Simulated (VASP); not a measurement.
Consider the following.

```
V
1.0
   -1.47586     1.47586     1.47586
    1.47586    -1.47586     1.47586
    1.47586     1.47586    -1.47586
V
1
Direct
  0.00000   0.00000   0.00000
```

All values below come from PBEsol GGA, VASP's PBE PAW potentials (set 64) (plane waves; VASP). Settings: 480 eV cut-off, 20×20×20 Γ-centred mesh, first-order Methfessel-Paxton smearing of 0.10 eV, potentials V_sv.

Each row applies one change to this cell, which was relaxed at other settings and keeps the small stress of the first row; at a fixed cut-off the stress holds a Pulay part, so it need not integrate to ΔE exactly. Stress is in GPa, positive when the cell is compressed.

```csv
change,ΔE (meV/atom),σxx,σyy,σzz,"largest shear component, with its sign (GPa)",largest force (eV/Å)
none,0.0,1.34,1.34,1.34,0.00,0.000
biaxial strain of +0.5 % in the xy plane,-0.5,-0.92,-0.92,-0.12,0.00,0.000
biaxial strain of -0.5 % in the xy plane,2.3,3.66,3.66,2.86,0.00,0.000
biaxial strain of +1.0 % in the xy plane,0.8,-3.08,-3.08,-1.52,0.00,0.000
biaxial strain of -1.0 % in the xy plane,6.5,6.10,6.10,4.49,0.00,0.000
biaxial strain of +1.5 % in the xy plane,3.9,-5.14,-5.14,-2.86,0.00,0.000
biaxial strain of -1.5 % in the xy plane,12.6,8.63,8.63,6.22,0.00,0.000
biaxial strain of +2.0 % in the xy plane,8.6,-7.09,-7.09,-4.16,0.00,0.000
biaxial strain of -2.0 % in the xy plane,20.7,11.25,11.25,8.04,0.00,0.000
biaxial strain of +2.5 % in the xy plane,14.9,-8.94,-8.94,-5.44,0.00,0.000
biaxial strain of -2.5 % in the xy plane,30.9,14.02,14.02,9.96,0.00,0.000
biaxial strain of +3.0 % in the xy plane,22.7,-10.68,-10.68,-6.70,0.00,0.000
biaxial strain of -3.0 % in the xy plane,43.3,16.90,16.90,11.91,0.00,0.000
```

Failed runs are left out, and for metals the shear rows, which the mesh's noise covers.

The compound is V in the bcc structure. The run is not spin-polarised, so no magnetic state was tried.
